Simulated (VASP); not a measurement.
Here is the system:

```yaml
crystal:
  lattice:
    - [0.00000, 2.20923, 2.20923]
    - [2.20923, 0.00000, 2.20923]
    - [2.20923, 2.20923, 0.00000]
  atoms:
    - { symbol: Nb, position: [0.00000, 0.00000, 0.00000] }
    - { symbol: N, position: [0.50000, 0.50000, 0.50000] }
```

The numbers are results of PBE GGA, VASP's PBE PAW potentials (set 64) (plane waves; VASP), not measurements. Numerical set-up: 600 eV cut-off, 14×14×14 Γ-centred mesh, first-order Methfessel-Paxton smearing of 0.10 eV, potentials Nb_sv N.

Each row applies one change to this cell, which was relaxed at other settings and keeps the small stress of the first row; at a fixed cut-off the stress holds a Pulay part, so it need not integrate to ΔE exactly. Stress is in GPa, positive when the cell is compressed.

| change | ΔE (meV/atom) | σxx | σyy | σzz | largest shear component, with its sign (GPa) |
|---|---|---|---|---|---|
| none | 0.0 | -0.06 | -0.06 | -0.06 | 0.00 |
| biaxial strain of +3.0 % in the yz plane | 40.7 | -7.87 | -19.37 | -19.37 | 0.00 |
| isotropic strain of +3.0 % | 74.5 | -22.52 | -22.52 | -22.52 | 0.00 |
| uniaxial strain of -4.0 % along z | 41.0 | 5.83 | 5.83 | 33.39 | 0.00 |

Failed runs are left out, and for metals the shear rows, which the mesh's noise covers.

The compound is NbN in the rock salt structure, the cubic δ form, which competes with hexagonal ones. VASP warned that the highest band is occupied, so more bands are needed.
